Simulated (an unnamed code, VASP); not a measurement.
# CdO: VASP beside the unnamed code, part 2 of 2

Wanted: the spread between two codes on one cell, functional and k mesh. The cell is taken from a series of runs on this material, whose earlier steps may have relaxed, scaled, displaced or heated it; both programs get it as it stands.

VASP 6.6.1 and the unnamed code.

So far: Starting point; VASP: zone-centre phonons, LDA, pair 1.

**3. The unnamed code: zone-centre phonons, LDA, pair 1**

Level of this step: the unnamed code beside VASP: Kohn-Sham DFT, plane waves, LDA (unnamed code).

The unnamed code runs on its PAW soft_1 files.

The same cell, functional (in two slightly different forms) and mesh now go to the unnamed code, which takes its cutoff from its data sets.

Input file input.yaml:

```yaml
crystal:
  lattice:
    - [3.7159912428, 0.0, 0.0]
    - [-1.8579956214, 3.2181428165, 0.0]
    - [0.0, 0.0, 23.8]
  atoms:
    - { symbol: Cd, position: [0.3333333333, 0.6666666667, 0.4201680672] }
    - { symbol: O, position: [0.6666666667, 0.3333333333, 0.4201680672] }
  periodic: [true, true, false]
kpoints:
  mp_grid: { grid: [9, 9, 1] }
hamiltonian:
  xc: lda
  pseudopotentials: { kind: paw, paw: { folder: soft_1 }, xc_functional: pbe }
scf:
  occupations: { method: fixed }
output:
  eigenvalues: true
phonons:
  method: dfpt
```

The run is started by

```console
> dft run input.yaml --threads 4 --pin off --max-ram 16384MiB --backend cpu --events-out ev --progress --plain --runs-dir out
```

Numbers of over 12 decimals in the logs are rounded to 6 here.

Log:

```text
Warning: crystal.symmetry: narrowed to the stabiliser of the run's FFT grids — unitary ops 12 → 6. A phonons.method: dfpt run fills in the rows of the dynamical matrix that it does not solve by its symmetry operations, which is exact only for operations that map its FFT grids onto themselves: filled in by any other, the frequencies could depend on the order in which like atoms are typed, or, by more than the grids' own error, on where the crystal sits among the grids' points. Excluded: 6 operations. The run can therefore solve more perturbations, solve them on more k-points, or both, and cost more. [rest of the remark cut]
Engine: dft, aarch64-unknown-linux-gnu
Pseudopotentials: kind: paw
Pseudopotential: Cd, paw, valence charge 20, recommended cutoff 420 eV (normal), soft_1/Cd.paw
Pseudopotential: O, paw, valence charge 6, recommended cutoff 420 eV (normal), soft_1/O.paw
Functional definition: SPW92
  exchange = slater_x
  correlation = pw_c
Crystal: 2 atoms, lattice volume = 284.614 Å³
Basis set: ecut = 420 eV, 5599 PW (Γ), exchange–correlation on 50×50×320 points (8 copies of the dense FFT grid, shifted against one another)
Bands: 17, of which v1, the nominal top of the filled ones, is band 13 counted from 1 (12 counted from 0)
Symmetry: 12 space group operations
k-points: 25 of 81 (irreducible under 2 space group operations, time reversal used)
Non-local potential: Cd, projectors of the file, l = 0: 3, l = 1: 2, l = 2: 2, l = 3: 1
Non-local potential: O, projectors of the file, l = 0: 2, l = 1: 2, l = 2: 1
PAW form: soft (Blöchl's): semilocal exchange-correlation on the pseudo side does not see the compensation charge
PAW frozen core: Cd, regenerated for the run's functional, and the local potential with it (the file was generated under x = pbe(κ = 0.804, μ = 0.219515), c = pbe(β = 0.066725))
PAW frozen core: O, regenerated for the run's functional, and the local potential with it (the file was generated under x = pbe(κ = 0.804, μ = 0.219515), c = pbe(β = 0.066725))
PAW one-centre angular grid: Cd, 590 points (default); XC on 64 Gauss nodes
PAW one-centre angular grid: O, 110 points (default); XC on 64 Gauss nodes
Initial density: superposition of atomic densities (neutral atoms: chi_scale 0, normalization atom)
Initial wavefunctions: pseudopotential atomic-orbital guess
Functional: x = slater, c = lda
SCF iter   1: F=—  HF=-8674.009879 eV  |F-HF|=—  |Δ(HF+E_count)|=         —  Δρ=4.87e-2  dr2=8.78e0  ethr=3.10e-3  ⟨swp⟩=5.4  Hψ=2097  notcnv=0  defer=47
preconditioner: auto → none  [insulator: Δε(μ)=2.666 eV  Ē_g=12.606 eV  n_scr=12 (ndim 8)  ℏωp=9.3 eV  f_vac=0.816  ε∞_Penn≈1.5]
SCF iter   2: F=—  HF=-8673.827498 eV  |F-HF|=—  |Δ(HF+E_count)|=   1.82e-1  Δρ=6.63e-2  dr2=1.08e1  ethr=3.10e-3  ⟨swp⟩=4.7  Hψ=1202  notcnv=0  defer=49
SCF iter   3: F=—  HF=-8671.788344 eV  |F-HF|=—  |Δ(HF+E_count)|=    2.04e0  Δρ=9.18e-3  dr2=1.55e-1  ethr=3.10e-3  ⟨swp⟩=3.9  Hψ=1094  notcnv=0  defer=50
SCF iter   4: F=—  HF=-8671.882581 eV  |F-HF|=—  |Δ(HF+E_count)|=   9.42e-2  Δρ=1.23e-2  dr2=7.17e-1  ethr=5.98e-4  ⟨swp⟩=4.2  Hψ=1273  notcnv=0  defer=50  recentre
SCF iter   5: F=—  HF=-8671.730027 eV  |F-HF|=—  |Δ(HF+E_count)|=   1.53e-1  Δρ=3.06e-3  dr2=3.70e-2  ethr=5.98e-4  ⟨swp⟩=2.9  Hψ=869  notcnv=0  defer=49
SCF iter   6: F=—  HF=-8671.725614 eV  |F-HF|=—  |Δ(HF+E_count)|=   4.41e-3  Δρ=1.59e-3  dr2=1.26e-2  ethr=1.42e-4  ⟨swp⟩=2.2  Hψ=585  notcnv=0  defer=50
SCF iter   7: F=—  HF=-8671.722905 eV  |F-HF|=—  |Δ(HF+E_count)|=   2.71e-3  Δρ=2.07e-4  dr2=2.11e-4  ethr=4.86e-5  ⟨swp⟩=2.7  Hψ=592  notcnv=0  defer=50
SCF iter   8: F=—  HF=-8671.722817 eV  |F-HF|=—  |Δ(HF+E_count)|=   8.82e-5  Δρ=4.64e-5  dr2=6.33e-6  ethr=8.12e-7  ⟨swp⟩=2.8  Hψ=780  notcnv=0  defer=50
SCF iter   9: F=—  HF=-8671.722837 eV  |F-HF|=—  |Δ(HF+E_count)|=   1.97e-5  Δρ=1.21e-5  dr2=2.61e-7  ethr=2.43e-8  ⟨swp⟩=3.2  Hψ=877  notcnv=0  defer=48
SCF iter  10: F=—  HF=-8671.722848 eV  |F-HF|=—  |Δ(HF+E_count)|=   1.13e-5  Δρ=3.81e-6  dr2=2.89e-8  ethr=1.01e-9  ⟨swp⟩=2.7  Hψ=843  notcnv=0  defer=47
SCF iter  11: F=—  HF=-8671.722848 eV  |F-HF|=—  |Δ(HF+E_count)|=   3.85e-9  Δρ=1.14e-6  dr2=2.71e-9  ethr=1.11e-10  ⟨swp⟩=3.1  Hψ=723  notcnv=0  defer=47
SCF iter  12: F=—  HF=-8671.722848 eV  |F-HF|=—  |Δ(HF+E_count)|=  4.82e-10  Δρ=2.52e-7  dr2=1.14e-10  ethr=1.04e-11  ⟨swp⟩=3.0  Hψ=883  notcnv=0  defer=47
SCF iter  13: F=-8671.722848 eV  HF=-8671.722848 eV  |F-HF|=1.82e-12  |Δ(HF+E_count)|=  2.91e-11  Δρ=2.03e-8  dr2=7.94e-13  ethr=1.00e-12  ⟨swp⟩=15.2  Hψ=3337  notcnv=0
SCF 1 converged in 13 iterations: F = -8671.722848 eV  dr2 = 7.94e-13
  greatest PAW one-centre occupation: 1.001 electrons in one spin orbital (limit 2), on the Cd atom at site 0 (counted from 0), in its partial waves of l = 0
DFPT response loops at Γ: preconditioner auto → none (the input reference at scf.mixing.eps_inf says where Resta's filter doesn't serve); β = 0.50; Broyden in place of MSR1
SCF converged after 13 iterations
Free energy (F): -8671.722848 eV
Harris-Foulkes:  -8671.722848 eV  (|F-HF|=1.82e-12)
Internal energy: -8671.722848 eV  (E = F + TS)
E sigma→0 (E₀):  -8671.722848 eV
Fermi energy:    -5.623862 eV
--- Per-component energies (eV) ---
  E_band       = -821.140836
  E_kinetic    = 604.272914
  E_local      = -31398.733289  (includes V_loc(G=0)·N_el)
  E_nonlocal   = 182.831582
  E_hartree    = 15338.383853
  E_xc         = -223.433982
  E_vxc        = -283.187882  (∫ρ·V_xc dr)
  E_paw        = -4114.903036  (= ΣΔE_a)
  E_vpaw       = -603.092795  (= ΣTr[D̂ρ^β])
  E_aug_tail   = 0.001010  (compensation charges beyond the density's cutoff)
  E_ewald      = 10938.994608
  E_core_change = 0.863491  (= ΣΔE_core)
  E_smearing   = -0.000000  (= −TS)
  E_closure    = 0.000000  (closes the sum)
  Σ components = -8671.722848   (vs F -8671.722848, Δ=0.00e0)
--- Band table (eV; the first three rows and the last of 25) ---
  k-point 0: bands = [... 9 lower, -11.9030, -7.1423, -5.6239, -5.6239, -4.8824, -1.1990 (-1.1991°), -0.0644, 0.3924]
  k-point 1: bands = [... 9 lower, -11.8783, -7.0230, -6.2974, -5.7929, -4.2119, -1.1087 (-1.1087°), 0.1220, 0.5576]
  k-point 2: bands = [... 9 lower, -11.8180, -7.2782, -6.7197, -6.2198, -3.2113, -0.8456 (-0.8456°), 0.6738, 1.0562]
  k-point 24: bands = [... 9 lower, -11.6506, -8.3973, -7.3680, -6.2196, -1.4107, -0.1678, 1.8811, 2.2863]
  ° read free of the cell's end (the report's vacuum.weakly_bound_levels)
--- Phonons (Γ-DFPT): 4 representative perturbations + reference, on 25 of 81 k-points (Σ response iterations 19) ---
  ASR residual: 1.150e-5 → 0.000e0 eV/Å²; symmetrization residual: 1.012e-5 eV/Å²
  The last average, over the group as it would stand without the narrowing to the FFT grids, took up to 8.882e-16 eV/Å² of the zone centre's force constants
  ASR residual per site (eV/Å²): 1.15e-5 1.03e-5
  Γ frequencies (cm⁻¹): 0.00 0.00 0.00 220.71 346.16 346.16
  non-analytic LO–TO correction: not included (Born effective charges unavailable; polar crystals: no LO–TO splitting at Γ)
```

Run time: 20 s. Hardware: 4 threads of Arm Neoverse V1, shared host; peak memory 0.73 GiB.

The column dr2 measures how far the density is from self-consistency, as an energy; F and HF (Harris–Foulkes) agree once it is small.

**4. Side by side**

Known differences besides the potentials themselves: fixed occupations in the unnamed code, narrow Gaussian smearing in VASP; the unnamed code cuts the interaction across the vacuum, VASP repeats the sheet without a dipole correction; the data sets hold 26 valence electrons in the unnamed code (on its PAW soft_1 files) and 18 in VASP; the cutoff is 420 eV in the unnamed code and 600 eV in VASP; VASP's log shows a relativistic correction to its local exchange, the unnamed code's none. Total energies have different zeros and are not compared.

Both answers:

```
                  quantity  unnamed  VASP  difference
     optical mode 1 (cm⁻¹)   220.7  213.7     +3.27 %
optical mode 2 to 3 (cm⁻¹)   346.2  370.5     -6.56 %
```

Modes are paired by rising frequency, not by their patterns, so a pair may set unlike modes beside each other; they are those without the splitting of longitudinal modes. Where the cell holds vacuum, a pressure given here is an average over it and none of the material.

**5. Other set-ups**

Further runs change the set-up of one program: the unnamed code's method, potentials or start, or VASP's data sets, cutoff or form of LDA. The table gives the unnamed code less VASP for each quantity, since a change that brings one quantity closer may part another.

```
                                   run  optical mode 1 (%)  optical mode 2 to 3 (%)
                              as above                 3.3                     -6.6
VASP with the data sets Cd_sv_GW and O                 1.2                     -1.9
```

**6. VASP: zone-centre phonons, LDA, pair 2**

Second derivatives magnify differences that forces hide, and they need a tight electronic threshold.

Input file INCAR:

```
SYSTEM = CdO
PREC = Accurate
ENCUT = 600
EDIFF = 1E-08
NELM = 120
ISMEAR = 0
SIGMA = 0.01
LREAL = .FALSE.
ALGO = Normal
GGA = PW92
NBANDS = 15
LORBIT = 11
LWAVE = .FALSE.
LCHARG = .FALSE.
ISIF = 2
IBRION = 8
LASPH = .TRUE.
GGA_COMPAT = .FALSE.
EFERMI = MIDGAP
NELMDL = -8
KPAR = 2
```

Input file POSCAR:

```
CdO
1.0
    3.7517219278      0.0000000000      0.0000000000
   -1.8758609639      3.2490864974      0.0000000000
    0.0000000000      0.0000000000     23.8000000000
Cd O
1 1
Direct
    0.3333333333      0.6666666667      0.4201680672
    0.6666666666      0.3333333334      0.4201680672
```

Input file KPOINTS:

```
Automatic mesh
0
Gamma
9 9 1
0 0 0
```

Potentials, in the order of the species: Cd and O (LDA family, release 64).

The run is started by

```console
> mpirun -np 2 vasp_std
```

Log:

```text
[banner, memory and clock lines left out]
running    2 mpi-ranks, on    1 nodes
[...]
[... a notice as in an earlier step ...]

 LDA part: xc-table for (Slater(with rela. corr.)+PW92), standard interpolation
 POSCAR, INCAR and KPOINTS ok, starting setup
[...]
entering main loop
       N       E                     dE             d eps       ncg     rms          rms(c)
DAV:   1     0.155933220243E+03    0.15593E+03   -0.63517E+03   360   0.934E+02
DAV:   2     0.119322270155E+02   -0.14400E+03   -0.13301E+03   472   0.223E+02
DAV:   3    -0.101668903059E+02   -0.22099E+02   -0.21097E+02   389   0.939E+01
DAV:   4    -0.106656748955E+02   -0.49878E+00   -0.49841E+00   430   0.162E+01
[...]
DAV:  25    -0.822320002991E+01   -0.10524E-06   -0.21526E-09   292   0.259E-04    0.672E-05
DAV:  26    -0.822320006099E+01   -0.31087E-07   -0.67868E-10   285   0.152E-04    0.180E-05
DAV:  27    -0.822320006646E+01   -0.54674E-08   -0.47823E-11   292   0.582E-05
   1 F= -.82232001E+01 E0= -.82232001E+01  d E =0.000000E+00
[...]
RMM:  19    -0.352821193455E+00    0.12145E-09   -0.27810E-07  1910   0.116E-03    0.535E-07
RMM:  20    -0.352821193357E+00    0.98505E-10   -0.40226E-07  1927   0.116E-03    0.421E-07
RMM:  21    -0.352821193439E+00   -0.82219E-10   -0.28046E-07  1893   0.116E-03    0.463E-07
 first order change of Fermi-energy  -0.54663E+00
 force on displaced ion       2 direction 1 :  -6.119  -0.000   0.000
 Linear response progress:
  Degree of freedom:   4/  4
       N       E                     dE             d eps       ncg     rms          rms(c)
RMM:   1    -0.384446393555E+00   -0.38445E+00    0.25968E-01   653   0.332E+00
RMM:   2    -0.379605722452E+00    0.48407E-02   -0.51787E-03   554   0.440E-01    0.123E-01
RMM:   3    -0.380217054179E+00   -0.61133E-03   -0.50465E-04   617   0.120E-01    0.691E-02
RMM:   4    -0.381148577436E+00   -0.93152E-03   -0.45279E-04   622   0.107E-01    0.122E-02
[...]
RMM:  37    -0.381061417075E+00    0.13991E-08   -0.43615E-05   534   0.323E-03    0.174E-06
RMM:  38    -0.381061418468E+00   -0.13927E-08   -0.43457E-05   539   0.322E-03    0.142E-06
RMM:  39    -0.381061417080E+00    0.13881E-08   -0.43614E-05   544   0.323E-03    0.167E-06
 first order change of Fermi-energy  -0.32677E-03
 force on displaced ion       2 direction 3 :  -0.000  -0.000  -2.469
 Linear response finished
```

Parts of OUTCAR (step 6):

```text
  Total       -3.4813023     -3.4813023     -0.0523800      0.0000000      0.0000000     -0.0000000
  in kB      -19.2257567    -19.2257567     -0.2892727      0.0000000      0.0000000     -0.0000000
  external PRESSURE =     -12.9135954 kB  Pullay stress =       0.0000000 kB

 POSITION                                       TOTAL-FORCE (eV/Angst)
 -----------------------------------------------------------------------------------
     -0.00000      2.16606     10.00000        -0.000000      0.000000     -0.000000
      1.87586      1.08303     10.00000         0.000000     -0.000000      0.000000
 -----------------------------------------------------------------------------------
    total drift:                                0.000000      0.000000     -0.000053

[... 1 part as in an earlier step ...]

[... 1 further part left out ...]
```

**7. The unnamed code: zone-centre phonons, LDA, pair 2**

The same cell, functional (in two slightly different forms) and mesh now go to the unnamed code, which takes its cutoff from its data sets.

The cell is taken from a series of runs on this material, whose earlier steps may have relaxed, scaled, displaced or heated it; both programs get it as it stands.

input.yaml: that of step 3 with these lines changed.

```diff
@@ -2,4 +2,4 @@
   lattice:
-    - [3.7159912428, 0.0, 0.0]
-    - [-1.8579956214, 3.2181428165, 0.0]
+    - [3.7517219278, 0.0, 0.0]
+    - [-1.8758609639, 3.2490864974, 0.0]
     - [0.0, 0.0, 23.8]
```

The run is started by

```console
> dft run input.yaml --threads 4 --pin off --max-ram 16384MiB --backend cpu --events-out ev --progress --plain --runs-dir out
```

Log:

```text
[...]
Crystal: 2 atoms, lattice volume = 290.114 Å³
Basis set: ecut = 420 eV, 5671 PW (Γ), exchange–correlation on 54×54×320 points (8 copies of the dense FFT grid, shifted against one another)
Bands: 17, of which v1, the nominal top of the filled ones, is band 13 counted from 1 (12 counted from 0)
Symmetry: 12 space group operations
[...]
k-point 24: bands = [... 9 lower, -11.7148, -8.3942, -7.3547, -6.2029, -1.5415, -0.2156, 1.7493, 2.2115]
  ° read free of the cell's end (the report's vacuum.weakly_bound_levels)
[...]
ASR residual: 9.487e-5 → 0.000e0 eV/Å²; symmetrization residual: 1.077e-5 eV/Å²
[...]
ASR residual per site (eV/Å²): 3.91e-5 9.49e-5
  Γ frequencies (cm⁻¹): 0.00 0.00 0.00 225.21 320.26 320.26
[...]
[key lines of the parts left out:]
SCF converged after 11 iterations
Free energy (F): -8671.656530 eV
Fermi energy:    -5.704183 eV
```

Elapsed: 20 s, on 4 threads of Arm Neoverse V1, shared host; peak memory 0.75 GiB.

**8. Side by side**

What differs besides the data sets and the points named for the pairs above, as far as they apply: the data sets hold 26 valence electrons in the unnamed code (on its PAW soft_1 files) and 18 in VASP. Total energies have different zeros and are not compared.

Compared:

| quantity | unnamed code | VASP | difference |
| --- | --- | --- | --- |
| optical mode 1 (cm⁻¹) | 225.2 | 218.7 | +2.97 % |
| optical mode 2 to 3 (cm⁻¹) | 320.3 | 344.4 | -7.02 % |

Modes are paired by rising frequency, not by their patterns, so a pair may set unlike modes beside each other; they are those without the splitting of longitudinal modes. Where the cell holds vacuum, a pressure given here is an average over it and none of the material.

**9. Results**

* r.m.s. difference of the optical zone-centre modes, each program's sorted by frequency (zone-centre phonons, LDA, pair 1): 20 cm⁻¹
* difference in optical mode 2 to 3 (zone-centre phonons, LDA, pair 1): -6.6 %
* r.m.s. difference of the optical zone-centre modes, each program's sorted by frequency (zone-centre phonons, LDA, pair 2): 20 cm⁻¹
* difference in optical mode 2 to 3 (zone-centre phonons, LDA, pair 2): -7.0 %

The r.m.s. difference of the optical zone-centre modes, each program's sorted by frequency is 20 cm⁻¹ (zone-centre phonons, LDA, pair 1). The data sets hold unlike numbers of valence electrons (26 in the unnamed code and 18 in VASP), so part of the differences may come from the potentials. Among the rows given in per cent, the largest difference of the zone-centre phonons, LDA, pair 1 pair is in optical mode 2 to 3, -6.6 %. Zone-centre phonons, LDA, pair 1, VASP with the data sets Cd_sv_GW and O: the difference in optical mode 1 goes from 3.3 to 1.2 %; the difference in optical mode 2 to 3 goes from -6.6 to -1.9 %. Among the rows given in per cent, the largest difference of the zone-centre phonons, LDA, pair 2 pair is in optical mode 2 to 3, -7.0 %. What causes the difference of the zone-centre phonons, LDA, pair 2 pair stays open here. Such differences can come from data sets, numerical settings and the points named under the comparisons, not from the functional's error against experiment.

[Lines on the potential files, build, host, timing and source positions are cut from VASP's logs without a mark.]

[Logs are printed without paths, hosts, clocks, repeated set-up lines and the standing remarks that a program may print on its own settings, such as how far it seeks lower states.]

[Hosts, paths, dates, database ids (printed as entryN), source tags and the programs' standing remarks are cut or masked in the printed files.]

[VASP runs that did not converge can be left out without a line of their own.]
